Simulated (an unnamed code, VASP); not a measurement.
# PtSe2: VASP beside the unnamed code, part 2 of 2

Aim: how closely do two programs agree when they are given the same cell, functional and k mesh? Of the first pair: The structure shown is the start of the unnamed-code relaxation below; VASP solves that cell, so the two are compared at the walk's first step.

VASP 6.6.1 and the unnamed code.

So far: Starting point; the unnamed code: relaxation, PBE with D3(BJ); VASP: single point, PBE with D3(BJ), start cell, pair 1.

## (3) VASP: single point, PBE with D3(BJ), start cell, pair 1 (continued)

Level of this step: PBE with D3(BJ); plane waves and PAW (Se, Pt) (VASP).

Numbers of over 12 decimals in the logs are rounded to 6 here.

Parts of OUTCAR (step 3):

```text
ion  position               nearest neighbor table
   1  0.333  0.667  0.000-   3 2.52   3 2.52   3 2.52
   2  0.667  0.333  0.512-   3 2.52   3 2.52   3 2.52
   3  0.000  0.000  0.256-   1 2.52   2 2.52   2 2.52   1 2.52   2 2.52   1 2.52

  LATTYP: Found a hexagonal cell.
 ALAT       =     3.7400000000
 C/A-ratio  =     1.3582887701

 Subroutine GETGRP returns: Found 12 space group operations
 (whereof  6 operations were pure point group operations)

The static configuration has the point symmetry C_3v.
 The point group associated with its full space group is D_3d.

 Found     50 irreducible k-points:

   k-points           NKPTS =     50   k-points in BZ     NKDIM =     50   number of bands    NBANDS=     17

   dimension x,y,z NGX =    24 NGY =   24 NGZ =   36
   dimension x,y,z NGXF=    48 NGYF=   48 NGZF=   72

   ENCUT  =  400.0 eV  29.40 Ry    5.42 a.u.   6.10  6.10  8.28*2*pi/ulx,y,z

   NELECT =      22.0000    total number of electrons

 k-points in reciprocal lattice and weights: Automatic mesh
   0.00000000  0.00000000  0.00000000       0.003
   0.12500000  0.00000000  0.00000000       0.016
   0.25000000  0.00000000  0.00000000       0.016
   0.37500000  0.00000000  0.00000000       0.016
   0.50000000  0.00000000  0.00000000       0.008
   0.12500000  0.12500000  0.00000000       0.016
   0.25000000  0.12500000  0.00000000       0.031
   0.37500000  0.12500000  0.00000000       0.031
   0.25000000  0.25000000  0.00000000       0.016
[...]
0.25000000  0.25000000  0.50000000       0.016
   0.37500000  0.25000000  0.50000000       0.016

 average (electrostatic) potential at core
       1 -52.9109       2 -52.9109       3 -68.7569

 E-fermi :   6.4219

 k-point     1 :       0.0000    0.0000    0.0000
  band No.  band energies     occupation
    ...
      6       2.4798      2.00000
      7       2.4798      2.00000
      8       3.7635      2.00000
      9       5.3407      2.00000
     10       5.3407      2.00000
     11       6.8124      0.00000
     12       7.6658      0.00000
     13       7.6658      0.00000
     14       9.9749      0.00000
     15      10.4100      0.00000
    ...

 k-point     2 :       0.1250    0.0000    0.0000
  band No.  band energies     occupation
    ...
      7       2.3690      2.00000
      8       3.4446      2.00000
      9       4.7912      2.00000
     10       5.1588      2.00000
     11       6.1587      2.00000
     12       7.6963      0.00000
     13       7.7499      0.00000
     14      10.9575      0.00000
     15      11.3306      0.00000
     16      13.2072      0.00000
    ...

 k-point     3 :       0.2500    0.0000    0.0000
  band No.  band energies     occupation
    ...
      7       2.2175      2.00000
      8       2.9448      2.00000
      9       4.2447      2.00000
     10       4.5753      2.00000
     11       4.9981      2.00000
     12       7.6994      0.00000
     13       8.0770      0.00000
     14      11.2184      0.00000
     15      12.5915      0.00000
     16      14.0010      0.00000
    ...

 Edisp (eV)   -1.41495

  Total       0.22161     0.22161    -0.56282     0.00000     0.00000     0.00000
  in kB       5.76978     5.76978   -14.65359     0.00000     0.00000     0.00000
  external pressure =       -1.04 kB  Pullay stress =        0.00 kB

  energy-cutoff  :      400.00
  volume of cell :       61.54
      direct lattice vectors                 reciprocal lattice vectors
     3.740000000  0.000000000  0.000000000     0.267379679  0.154371730  0.000000000
    -1.870000000  3.238935000  0.000000000     0.000000000  0.308743460  0.000000000
     0.000000000  0.000000000  5.080000000     0.000000000  0.000000000  0.196850394

 POSITION                                       TOTAL-FORCE (eV/Angst)
 -----------------------------------------------------------------------------------
     -0.00000      2.15929      0.00000        -0.000000      0.000000     -0.117195
      1.87000      1.07964      2.60000         0.000000     -0.000000      0.117195
      0.00000      0.00000      1.30000        -0.000000      0.000000     -0.000000
 -----------------------------------------------------------------------------------
    total drift:                               -0.000000      0.000000      0.000011

  FREE ENERGIE OF THE ION-ELECTRON SYSTEM (eV)
  ---------------------------------------------------
  free  energy   TOTEN  =       -15.6465791534 eV

  energy  without entropy=      -15.6465230293  energy(sigma->0) =      -15.64655109

 total charge
# of ion       s       p       d       tot
------------------------------------------
    1        1.486   2.226   0.066   3.778
    2        1.486   2.226   0.066   3.778
    3        0.676   0.684   8.020   9.380
--------------------------------------------------
tot          3.649   5.136   8.151  16.936

[... 3 further parts left out ...]
```

The k-mesh is coarse for a metal.

The run ends at a pressure of -0.10 GPa, with forces up to 0.12 eV/Å.

## (4) Differences

Known differences besides the potentials themselves: fixed occupations in the unnamed code, narrow Gaussian smearing in VASP; the data sets hold 50 valence electrons in the unnamed code (on its default PAW (the set named soft_2) files) and 22 in VASP; the cutoff is 420 eV in the unnamed code and 400 eV in VASP. Total energies have different zeros and are not compared.

Forces (eV/Å; atoms numbered as in POSCAR):

```
atom       unnamed x, y, z          VASP x, y, z
 Se1  0.000, 0.000, -0.061  0.000, 0.000, -0.117
 Se2   0.000, 0.000, 0.061   0.000, 0.000, 0.117
 Pt3   0.000, 0.000, 0.000   0.000, 0.000, 0.000
```

The forces differ by 27 meV/Å r.m.s., which is 48.1 % of the r.m.s. force of 0.055 eV/Å (both taken over all components).

## (5) the unnamed code: relaxation, PBE with D3(BJ)

This run makes the geometry at which the two programs are then compared. The cell compared in this pair holds 59.50 Å³, against 61.54 Å³ for the pair before.

The structure compared here is the end of the unnamed-code relaxation.

This is the run of step 2 again, met here at its other cell.

## (6) VASP: single point, PBE with D3(BJ), cell relaxed in part, pair 2

The same cell, functional and mesh now go to VASP, with its own data sets.

Input file INCAR:

```
SYSTEM = PtSe2
PREC = Accurate
ENCUT = 500
EDIFF = 1E-06
NELM = 120
ISMEAR = 0
SIGMA = 0.01
LREAL = .FALSE.
ALGO = Normal
GGA = PE
IVDW = 12
NBANDS = 17
LASPH = .TRUE.
LORBIT = 11
LWAVE = .FALSE.
LCHARG = .FALSE.
ISIF = 2
GGA_COMPAT = .FALSE.
```

Input file POSCAR:

```
PtSe2
1.0
    3.7400000000      0.0000000000      0.0000000000
   -1.8700000000      3.2389350102      0.0000000000
    0.0000000000      0.0000000000      4.9120086104
Se Pt
2 1
Direct
    0.3333333333      0.6666666667      0.9918353728
    0.6666666667      0.3333333333      0.5199756508
    0.0000000000      0.0000000000      0.2559055118
```

Input file KPOINTS:

```
Automatic mesh
0
Gamma
8 8 6
0 0 0
```

The projector-augmented-wave data sets are Se and Pt (PBE family, release 64).

On the command line:

```bash
mpirun -np 1 vasp_std
```

The log of the run:

```text
[... set-up lines as in an earlier step ...]
 entering main loop
       N       E                     dE             d eps       ncg     rms          rms(c)
DAV:   1     0.103550378427E+03    0.10355E+03   -0.10071E+04  1700   0.112E+03
DAV:   2    -0.106930631281E+02   -0.11424E+03   -0.11162E+03  2175   0.212E+02
DAV:   3    -0.149088215875E+02   -0.42158E+01   -0.41911E+01  2022   0.419E+01
DAV:   4    -0.149368962121E+02   -0.28075E-01   -0.28065E-01  2200   0.373E+00
[...]
DAV:  10    -0.141985622569E+02   -0.13989E-03   -0.13970E-03  1986   0.233E-01    0.371E-02
DAV:  11    -0.141985674365E+02   -0.51796E-05   -0.45885E-05  2169   0.452E-02    0.297E-02
DAV:  12    -0.141985684300E+02   -0.99352E-06   -0.63021E-06  1868   0.174E-02
   1 F= -.15665426E+02 E0= -.15665398E+02  d E =-.571715E-04
```

Hardware: 1 MPI rank of Intel Xeon Platinum 8488C (Sapphire Rapids), shared host.

Parts of OUTCAR (step 6):

```text
 Edisp (eV)   -1.46686

  Total       0.55759     0.55759    -0.12240    -0.00000     0.00000     0.00000
  in kB      15.01376    15.01376    -3.29582    -0.00000     0.00000     0.00000
  external pressure =        8.91 kB  Pullay stress =        0.00 kB

 POSITION                                       TOTAL-FORCE (eV/Angst)
 -----------------------------------------------------------------------------------
     -0.00000      2.15929      4.87190         0.000000     -0.000000     -0.043599
      1.87000      1.07965      2.55412        -0.000000      0.000000      0.043599
      0.00000      0.00000      1.25701         0.000000      0.000000     -0.000000
 -----------------------------------------------------------------------------------
    total drift:                               -0.000000     -0.000000     -0.000005

  FREE ENERGIE OF THE ION-ELECTRON SYSTEM (eV)
  ---------------------------------------------------
  free  energy   TOTEN  =       -15.6654263694 eV

  energy  without entropy=      -15.6653691979  energy(sigma->0) =      -15.66539778

[... 1 part as in an earlier step ...]

[... 2 further parts left out ...]
[key lines of the parts left out:]
E-fermi :   6.7313
```

The run ends at a pressure of 0.89 GPa, with forces up to 0.044 eV/Å.

## (7) Differences

What differs besides the data sets and the points named for the pairs above, as far as they apply: the data sets hold 50 valence electrons in the unnamed code (on its default PAW (the set named soft_2) files) and 22 in VASP; the cutoff is 420 eV in the unnamed code and 500 eV in VASP; the unnamed code's pressure holds a Pulay correction, VASP's none. Total energies have different zeros and are not compared.

The two programs side by side:

```
      quantity  unnamed  VASP  difference
pressure (GPa)    0.99  0.89       +0.10
```

Forces (eV/Å; atoms numbered as in POSCAR):

```
atom       unnamed x, y, z          VASP x, y, z
 Se1  0.000, 0.000, -0.001  0.000, 0.000, -0.044
 Se2   0.000, 0.000, 0.001   0.000, 0.000, 0.044
 Pt3   0.000, 0.000, 0.000   0.000, 0.000, 0.000
```

The forces differ by 20 meV/Å r.m.s., where the r.m.s. force is 0.000 eV/Å in the unnamed code and 0.021 eV/Å in VASP: the atoms lie near their places of rest in the unnamed code, so a percentage would say little (all taken over all components).

## (8) What came out

- r.m.s. force difference (single point, PBE with D3(BJ), start cell, pair 1): 27 meV/Å
- r.m.s. force difference (single point, PBE with D3(BJ), cell relaxed in part, pair 2): 20 meV/Å

In words: The r.m.s. force difference is 27 meV/Å (single point, PBE with D3(BJ), start cell, pair 1), beyond the 12 meV/Å picked in this series as the mark of a large difference. The data sets hold unlike numbers of valence electrons (50 in the unnamed code and 22 in VASP), so part of the differences may come from the potentials. What causes the difference of the single point, PBE with D3(BJ), start cell, pair 1 pair stays open here. What causes the difference of the single point, PBE with D3(BJ), cell relaxed in part, pair 2 pair stays open here. How closely two codes agree says nothing of how well the functional describes the real material.

[Lines on the potential files, build, host, timing and source positions are cut from VASP's logs without a mark.]

[Logs are printed without paths, hosts, clocks, repeated set-up lines and the standing remarks that a program may print on its own settings, such as how far it seeks lower states.]

[Hosts, paths, dates, database ids (printed as entryN), source tags and the programs' standing remarks are cut or masked in the printed files.]

[VASP runs that did not converge can be left out without a line of their own.]
